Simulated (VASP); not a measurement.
The system is BeCdO2.

```
CELL_PARAMETERS angstrom
5.57000 0.00000 0.00000
0.00000 6.57000 0.00000
0.00000 0.00000 5.16000
ATOMIC_POSITIONS crystal
Be 0.41800 0.62600 0.50000
Be 0.91800 0.87400 0.50000
Be 0.58200 0.37400 0.00000
Be 0.08200 0.12600 0.00000
Cd 0.92100 0.37300 0.49400
Cd 0.57900 0.87300 0.99400
Cd 0.42100 0.12700 0.49400
Cd 0.07900 0.62700 0.99400
O 0.09300 0.63900 0.39300
O 0.57000 0.38800 0.37100
O 0.59300 0.86100 0.39300
O 0.07000 0.11200 0.37100
O 0.90700 0.36100 0.89300
O 0.43000 0.61200 0.87100
O 0.40700 0.13900 0.89300
O 0.93000 0.88800 0.87100
```

The cell was built by a generator and needn't be a form met in nature.

| Item | Value |
| --- | --- |
| Program | VASP 6.6.1 |
| Task | relaxation of cell and atoms |
| Functional | PBE |
| Potentials or basis | VASP PAW PBE potentials, release 64 (Be, Cd, O) |
| Cutoff | 520 eV |
| k mesh | 3 × 2 × 3 |
| Occupations | gaussian, width 0.15 eV |
| Spin | no spin polarisation |

At the start: pressure 6.8 GPa; volume 11.80 Å³/atom.

Q: Where does the relaxation end?

A: Over 10 steps the energy falls by 457.2 meV/atom and the volume is 10.88 Å³/atom (-7.8 %); space group Pna2_1 (No. 33, to 0.05 Å).

Step by step:
| step | energy change (eV) | largest force (eV/Å) | pressure (GPa) | volume (Å³) |
| --- | --- | --- | --- | --- |
| 1 | 0.0000 | 5.2406 | 6.77 | 188.83 |
| 2 | -5.0552 | 1.1354 | -13.87 | 202.78 |
| 3 | -5.0977 | 0.8886 | -14.91 | 204.28 |
| 4 | -7.1207 | 0.6271 | -0.36 | 175.13 |
| 5 | -7.1209 | 0.6314 | -0.18 | 174.88 |
| 6 | -7.2454 | 0.3186 | 0.30 | 174.27 |
| 7 | -7.2841 | 0.2999 | 0.78 | 173.70 |
| 8 | -7.3080 | 0.1220 | -0.70 | 175.14 |
| 9 | -7.3080 | 0.1270 | -0.70 | 175.11 |
| 10 | -7.3147 | 0.0793 | 0.07 | 174.04 |

Final structure:
```yaml
crystal:
  lattice:
    - [5.27223, 0.00000, 0.00000]
    - [0.00000, 6.50781, 0.00000]
    - [0.00000, 0.00000, 5.07236]
  atoms:
    - { symbol: Be, position: [0.43786, 0.62509, 0.50279] }
    - { symbol: Be, position: [0.93786, 0.87491, 0.50279] }
    - { symbol: Be, position: [0.56214, 0.37491, 0.00279] }
    - { symbol: Be, position: [0.06214, 0.12509, 0.00279] }
    - { symbol: Cd, position: [0.91603, 0.37497, 0.49608] }
    - { symbol: Cd, position: [0.58397, 0.87497, 0.99608] }
    - { symbol: Cd, position: [0.41603, 0.12503, 0.49608] }
    - { symbol: Cd, position: [0.08397, 0.62503, 0.99608] }
    - { symbol: O, position: [0.12565, 0.67109, 0.43508] }
    - { symbol: O, position: [0.53086, 0.42671, 0.32406] }
    - { symbol: O, position: [0.62565, 0.82891, 0.43508] }
    - { symbol: O, position: [0.03086, 0.07329, 0.32406] }
    - { symbol: O, position: [0.87435, 0.32891, 0.93508] }
    - { symbol: O, position: [0.46914, 0.57329, 0.82406] }
    - { symbol: O, position: [0.37435, 0.17109, 0.93508] }
    - { symbol: O, position: [0.96914, 0.92671, 0.82406] }
```

Caveat: the k mesh is coarse (spacing up to 0.48 Å⁻¹), so the values aren't converged; the relaxation stopped at a loose force limit of 0.08 eV/Å, so its end isn't a converged minimum.

Timing: the PBE cell relaxation behind this (16 atoms in its input) took 71 s (wall time) on 4 MPI ranks of Intel Xeon Platinum 8488C (Sapphire Rapids). The command was `mpirun -np 4 vasp_std > vasp.out`. The host was shared, so the time is rough.
